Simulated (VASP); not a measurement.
VASP runs on TiAl3 (space group I4/mmm) share one base input (PBE GGA, plane waves, VASP's PBE PAW potentials (set 64)) and change the settings named in each case.

**POSCAR**
```
TiAl3
4.280670
 -0.4464499716   0.4464499716   1.0000000000
  0.4464499716  -0.4464499716   1.0000000000
  0.4464499716   0.4464499716  -1.0000000000
Ti Al
1 3
Cartesian
  0.0000000000   0.0000000000   0.0000000000
  0.0000000000   0.0000000000   1.0000000000
  0.0000000000   0.4464499716   0.5000000000
  0.4464499716   0.0000000000   0.5000000000
```

**KPOINTS**
```
Automatic
0
Gamma
10 10 10
```

**INCAR**
```
# general
SYSTEM  = TiAl3
PREC    = Accurate
ENCUT   = 550   # plane-wave cut-off (eV)
LREAL   = .FALSE.   # projection in real space or not
LASPH   = .TRUE.

# electronic loop
EDIFF   = 1E-7   # SCF stop (eV)
NELM    = 100
ALGO    = Normal   # blocked Davidson
LMAXMIX = 4   # l cut-off of mixed one-centre charges

# smearing
ISMEAR  = 1   # Methfessel-Paxton
SIGMA   = 0.1   # width (eV)

# functional
GGA     = PE   # PBE

# ions
ISIF    = 2

# output
LWAVE   = .FALSE.
LCHARG  = .FALSE.
```

POTCAR, in this order: Ti_sv Al (PBE.64 set). Program: vasp_std.

```json
[
 {"change": "base run", "P (GPa)": "2.07", "electronic steps": "15"},
 {"change": "NBANDS = 12, NEDOS = 601", "P (GPa)": "2.06", "electronic steps": "15"},
 {"change": "NBANDS = 13, NEDOS = 601", "P (GPa)": "2.06", "electronic steps": "15"},
 {"change": "NBANDS = 15, NEDOS = 601", "P (GPa)": "2.07", "electronic steps": "16"},
 {"change": "NBANDS = 19, NEDOS = 601", "P (GPa)": "2.07", "electronic steps": "22"},
 {"change": "NBANDS = 27, NEDOS = 601", "P (GPa)": "2.08", "electronic steps": "16"},
 {"change": "NBANDS = 43, NEDOS = 601", "P (GPa)": "2.08", "electronic steps": "15"},
 {"change": "NBANDS = 75, NEDOS = 601", "P (GPa)": "2.07", "electronic steps": "16"}
]
```

The structure comes from a computed database's TiAl3 entry (I4/mmm); how it stands against other phases isn't given here. The cell was not relaxed at this level. The electron count is odd and the run is not spin-polarised, which forces a metal.
